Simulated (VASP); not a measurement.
Level of theory: r2SCAN+rVV10 with spin-orbit coupling, VASP's PBE PAW potentials (set 64) (plane waves; VASP).

Input for VASP

File KPOINTS_OPT:
```
k-points along high-symmetry lines
8
Line-mode
Reciprocal
  0.000000   0.000000   0.000000 ! GAMMA
  0.500000   0.000000   0.500000 ! X

  0.500000   0.000000   0.500000 ! X
  0.625000   0.250000   0.625000 ! U

  0.375000   0.375000   0.750000 ! K
  0.000000   0.000000   0.000000 ! GAMMA

  0.000000   0.000000   0.000000 ! GAMMA
  0.500000   0.500000   0.500000 ! L

  0.500000   0.500000   0.500000 ! L
  0.500000   0.250000   0.750000 ! W

  0.500000   0.250000   0.750000 ! W
  0.500000   0.000000   0.500000 ! X
```

**POSCAR**
```
EuO
2.459010
  0.0000000000   1.0000001617   1.0000001617
  1.0000001617   0.0000000000   1.0000001617
  1.0000001617   1.0000001617   0.0000000000
Eu O
1 1
Direct
  0.0000000000   0.0000000000   0.0000000000
  0.5000000000   0.5000000000   0.5000000000
```

KPOINTS:
```
Automatic mesh
0
G
8 8 8
0 0 0
```

**INCAR**
```
SYSTEM = EuO
PREC = Accurate; ENCUT = 520; LREAL = .FALSE.
LASPH = .TRUE.
EDIFF = 1E-6; NELM = 100; ALGO = Normal
LMAXMIX = 6; LMIXTAU = .TRUE.
ISMEAR = 0; SIGMA = 0.05
METAGGA = R2SCAN; LUSE_VDW = .TRUE.; BPARAM = 11.95
CPARAM = 0.0093; GGA_COMPAT = .FALSE.
MAGMOM = 6*0; LSORBIT = .TRUE.
LWAVE = .FALSE.; LCHARG = .FALSE.
```

POTCAR, in this order: Eu_2 O (PBE.64 set). Program: vasp_ncl.

The run wrote:

### OUTCAR
```
 ion  position               nearest neighbor table
   1  0.000  0.000  0.000-   2 2.46   2 2.46   2 2.46   2 2.46   2 2.46   2 2.46
   2  0.500  0.500  0.500-   1 2.46   1 2.46   1 2.46   1 2.46   1 2.46   1 2.46
  LATTYP: Found a face centered cubic cell.
 ALAT       =     4.9180207952
 Subroutine PRICEL returns:
 Original cell was already a primitive cell.
 Subroutine GETGRP returns: Found 48 space group operations
The static configuration has the point symmetry O_h .
The dynamic configuration has the point symmetry O_h .
The overall configuration has the point symmetry O_h .
 Subroutine INISYM returns: Found 48 space group operations
 Subroutine IBZKPT returns following result:
 Found     29 irreducible k-points:

 Following reciprocal coordinates:
            Coordinates               Weight
  0.000000  0.000000  0.000000      1.000000
  0.125000  0.000000  0.000000      8.000000
  0.250000  0.000000  0.000000      8.000000
  0.375000  0.000000  0.000000      8.000000
  0.500000  0.000000  0.000000      4.000000
  0.125000  0.125000  0.000000      6.000000
  0.250000  0.125000  0.000000     24.000000
  0.375000  0.125000  0.000000     24.000000
  0.500000  0.125000  0.000000     24.000000
 -0.375000  0.125000  0.000000     24.000000
 -0.250000  0.125000  0.000000     24.000000
 -0.125000  0.125000  0.000000     12.000000
  0.250000  0.250000  0.000000      6.000000
  0.375000  0.250000  0.000000     24.000000
  0.500000  0.250000  0.000000     24.000000
 -0.375000  0.250000  0.000000     24.000000
 -0.250000  0.250000  0.000000     12.000000
  0.375000  0.375000  0.000000      6.000000
  0.500000  0.375000  0.000000     24.000000
 -0.375000  0.375000  0.000000     12.000000
  0.500000  0.500000  0.000000      3.000000
  0.375000  0.250000  0.125000     24.000000
  0.500000  0.250000  0.125000     48.000000
...
```

### OSZICAR
```
       N       E                     dE             d eps       ncg     rms          rms(c)
DAV:   1     0.116961080905E+03    0.11696E+03   -0.57645E+03  1308   0.129E+03
DAV:   2    -0.270418359372E+02   -0.14400E+03   -0.13912E+03  1812   0.456E+02
DAV:   3    -0.439408322862E+02   -0.16899E+02   -0.16352E+02  2054   0.136E+02
DAV:   4    -0.444980305230E+02   -0.55720E+00   -0.55528E+00  2112   0.239E+01
DAV:   5    -0.445043159316E+02   -0.62854E-02   -0.62820E-02  1960   0.290E+00    0.196E+01
DAV:   6    -0.398669256860E+02    0.46374E+01   -0.76603E+00  2076   0.296E+01    0.165E+01
DAV:   7    -0.398239819032E+02    0.42944E-01   -0.57309E-01  1722   0.884E+00    0.978E+00
DAV:   8    -0.406750876596E+02   -0.85111E+00   -0.60980E-01  1580   0.106E+01    0.223E+00
DAV:   9    -0.400197628169E+02    0.65532E+00   -0.23617E-01  1726   0.724E+00    0.506E-01
DAV:  10    -0.400256715879E+02   -0.59088E-02   -0.68765E-02  1822   0.300E+00    0.493E-01
DAV:  11    -0.399966053827E+02    0.29066E-01   -0.41067E-02  1756   0.235E+00    0.345E-01
DAV:  12    -0.400167967830E+02   -0.20191E-01   -0.84294E-03  1658   0.107E+00    0.338E-02
DAV:  13    -0.400163175972E+02    0.47919E-03   -0.79150E-04  1850   0.351E-01    0.948E-02
DAV:  14    -0.400166214722E+02   -0.30388E-03   -0.45984E-04  1678   0.231E-01    0.191E-02
DAV:  15    -0.400166477601E+02   -0.26288E-04   -0.23379E-05  1942   0.611E-02    0.719E-03
DAV:  16    -0.400166402583E+02    0.75019E-05   -0.70347E-06  1728   0.390E-02    0.106E-02
DAV:  17    -0.400166490933E+02   -0.88350E-05   -0.36761E-06  1720   0.214E-02    0.296E-03
DAV:  18    -0.400166487820E+02    0.31130E-06   -0.61742E-07   786   0.107E-02
   1 F= -.40016649E+02 E0= -.40016649E+02  d E =-.199504E-15  mag=     0.0000    -0.0000    -0.0000
       N       E                     dE             ncg
       N       E                     dE             ncg
```

**OUTCAR**
```
------------------------ aborting loop because EDIFF is reached ----------------------------------------
  FORCE on cell =-STRESS in cart. coord.  units (eV):
  Direction    XX          YY          ZZ          XY          YZ          ZX
  --------------------------------------------------------------------------------------
  Total        0.0013318      0.0013318      0.0013318     -0.0000000     -0.0000000      0.0000000
  in kB        0.0717510      0.0717510      0.0717510     -0.0000000     -0.0000000      0.0000000
  external PRESSURE =       0.0717510 kB  Pullay stress =       0.0000000 kB
  volume of cell :       29.74
      direct lattice vectors                 reciprocal lattice vectors
     0.000000000  2.459010398  2.459010398    -0.203333829  0.203333829  0.203333829
     2.459010398  0.000000000  2.459010398     0.203333829 -0.203333829  0.203333829
     2.459010398  2.459010398  0.000000000     0.203333829  0.203333829 -0.203333829
 POSITION                                       TOTAL-FORCE (eV/Angst)
 -----------------------------------------------------------------------------------
      0.00000      0.00000      0.00000         0.000000     -0.000000      0.000000
      2.45901      2.45901      2.45901        -0.000000      0.000000     -0.000000
 -----------------------------------------------------------------------------------
    total drift:                                0.000000      0.000000      0.000000
  FREE ENERGIE OF THE ION-ELECTRON SYSTEM (eV)
  ---------------------------------------------------
  free  energy   TOTEN  =       -40.0166487820 eV

  energy  without entropy=      -40.0166487820  energy(sigma->0) =      -40.01664878

 Ion:    1  E_soc:     -0.3282361

 Ion:    2  E_soc:     -0.0005564
```
(Selected blocks of OUTCAR.)

**OUTCAR**
```
 val. band max:        1.5038376289   @ k =   0.5000   0.5000   0.0000

 cond. band min:       4.4288186674   @ k =   0.5000   0.5000   0.0000


 Fermi energy:         1.7678277312

 k-point     1 :       0.0000    0.0000    0.0000
  band No.  band energies     occupation
      1     -15.6898      1.00000
      2     -15.6898      1.00000
      3     -15.0632      1.00000
      4     -15.0632      1.00000
      5     -12.1071      1.00000
      6     -12.1071      1.00000
      7     -12.1071      1.00000
      8     -12.1071      1.00000
      9       1.1882      1.00000
     10       1.1882      1.00000
     11       1.3325      1.00000
     12       1.3325      1.00000
     13       1.3325      1.00000
     14       1.3325      1.00000
     15       6.7691      0.00000
     16       6.7691      0.00000
     17       7.8799      0.00000
     18       7.8799      0.00000
     19       7.8799      0.00000
     20       7.8799      0.00000
     21       8.0282      0.00000
     22       8.0282      0.00000

 k-point     2 :       0.1250    0.0000    0.0000
  band No.  band energies     occupation
      1     -16.0941      1.00000
      2     -16.0941      1.00000
      3     -14.9071      1.00000
      4     -14.9071      1.00000
      5     -12.1257      1.00000
      6     -12.1257      1.00000
      7     -11.9492      1.00000
      8     -11.9492      1.00000
      9       0.7598      1.00000
     10       0.7598      1.00000
     11       0.9716      1.00000
     12       0.9716      1.00000
     13       1.0361      1.00000
     14       1.0361      1.00000
     15       7.5673      0.00000
     16       7.5673      0.00000
     17       7.7880      0.00000
     18       7.7880      0.00000
     19       8.2642      0.00000
     20       8.2642      0.00000
     21       8.3726      0.00000
     22       8.3726      0.00000

 k-point     3 :       0.2500    0.0000    0.0000
  band No.  band energies     occupation
      1     -16.7502      1.00000
...
```

The 4f electrons are frozen in the core of the lanthanide potential, so 4f levels, which can set the real gap, and their magnetism are missing.

The structure comes from a measured EuO entry (Fm-3m) of the Crystallography Open Database, whose conditions weren't checked. It was relaxed first, which changed the volume by -13 %.
